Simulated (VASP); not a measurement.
Output of a VASP run:

**OSZICAR**
```
       N       E                     dE             d eps       ncg     rms          rms(c)
DAV:   1    -0.347646873263E+02   -0.34765E+02   -0.37875E-03  1752   0.358E-01    0.351E-01
DAV:   2    -0.348208523008E+02   -0.56165E-01   -0.23945E-01  1860   0.286E+00    0.274E+00
DAV:   3    -0.347634378262E+02    0.57414E-01   -0.17775E-01  2020   0.236E+00    0.127E-01
DAV:   4    -0.347634924110E+02   -0.54585E-04   -0.14913E-03  1652   0.208E-01    0.295E-02
DAV:   5    -0.347634977349E+02   -0.53239E-05   -0.88544E-05  1952   0.573E-02    0.180E-02
DAV:   6    -0.347634968385E+02    0.89641E-06   -0.85197E-06  1568   0.205E-02
   1 F= -.34763497E+02 E0= -.34761785E+02  d E =-.513493E-02
```

**OUTCAR**
```
------------------------ aborting loop because EDIFF is reached ----------------------------------------
  FORCE on cell =-STRESS in cart. coord.  units (eV):
  Direction    XX          YY          ZZ          XY          YZ          ZX
  --------------------------------------------------------------------------------------
  Total       -3.3134354     -3.3134354     -0.3771111      0.0000000     -0.0000000      0.0000000
  in kB      -24.9185733    -24.9185733     -2.8360509      0.0000000     -0.0000000      0.0000000
  external PRESSURE =     -17.5577325 kB  Pullay stress =       0.0000000 kB
  volume of cell :      213.04
      direct lattice vectors                 reciprocal lattice vectors
     2.804897409  0.000000000  0.000000000     0.356519278  0.000000000  0.000000000
     0.000000000  2.804897409  0.000000000     0.000000000  0.356519278  0.000000000
     0.000000000  0.000000000 27.078958438     0.000000000  0.000000000  0.036929042
 POSITION                                       TOTAL-FORCE (eV/Angst)
 -----------------------------------------------------------------------------------
      0.00000      1.40245      8.62390         0.000000      0.000000      0.017793
      1.40245      0.00000     10.56137         0.000000      0.000000      0.012968
      0.00000      1.40245     12.54359         0.000000     -0.000000      0.019237
      1.40245      0.00000     14.53537         0.000000      0.000000     -0.019237
      0.00000      1.40245     16.51759         0.000000      0.000000     -0.012968
      1.40245      0.00000     18.45506        -0.000000     -0.000000     -0.017793
 -----------------------------------------------------------------------------------
    total drift:                                0.000000      0.000000     -0.000000
  FREE ENERGIE OF THE ION-ELECTRON SYSTEM (eV)
  ---------------------------------------------------
  free  energy   TOTEN  =       -34.7634968385 eV

  energy  without entropy=      -34.7583619119  energy(sigma->0) =      -34.76178520

 total charge

# of ion       s       p       d       tot
------------------------------------------
    1        0.613   0.392   8.039   9.045
    2        0.618   0.574   8.016   9.207
    3        0.618   0.567   8.021   9.206
    4        0.618   0.567   8.021   9.206
    5        0.618   0.574   8.016   9.207
    6        0.613   0.392   8.039   9.045
--------------------------------------------------
tot          3.698   3.067  48.151  54.917
```
(Selected blocks of OUTCAR.)

POSCAR:
```
Pt(100) slab
1
    2.8048974087     0.0000000000     0.0000000000
    0.0000000000     2.8048974087     0.0000000000
    0.0000000000     0.0000000000    27.0789584378
Pt
6
Direct
  0.0000000000   0.5000000000   0.3184723298
  0.5000000000   0.0000000000   0.3900213662
  0.0000000000   0.5000000000   0.4632227057
  0.5000000000   0.0000000000   0.5367772943
  0.0000000000   0.5000000000   0.6099786338
  0.5000000000   0.0000000000   0.6815276702
```

Reconstruct the remaining input files.

One answer among several that fit: the input of the run itself, PBE GGA, plane waves, VASP's PBE PAW potentials (set 64).

**INCAR**
```
! general
SYSTEM   =  Pt(100) slab
PREC     =  Normal
ENCUT    =  400
LREAL    =  .FALSE.
LASPH    =  .TRUE.

! electronic loop
EDIFF    =  1E-6
NELM     =  100
NELMIN   =  4
ALGO     =  Normal
LMAXMIX  =  6

! smearing
ISMEAR   =  1
SIGMA    =  0.1

! functional
GGA      =  PE

! output
LWAVE    =  .FALSE.
LCHARG   =  .FALSE.
LORBIT   =  11
LVHAR    =  .TRUE.

! other
LDIPOL   =  .TRUE.
IDIPOL   =  3
DIPOL    =  0.5 0.5 0.5
```

File KPOINTS:
```
Automatic mesh
0
Gamma
10 10 1
0 0 0
```

POTCAR, in this order: Pt (PBE.64 set). Program: vasp_std. Read from the step before: WAVECAR.

The cell is a thin slab with vacuum, built from Pt (fcc): (100) face.
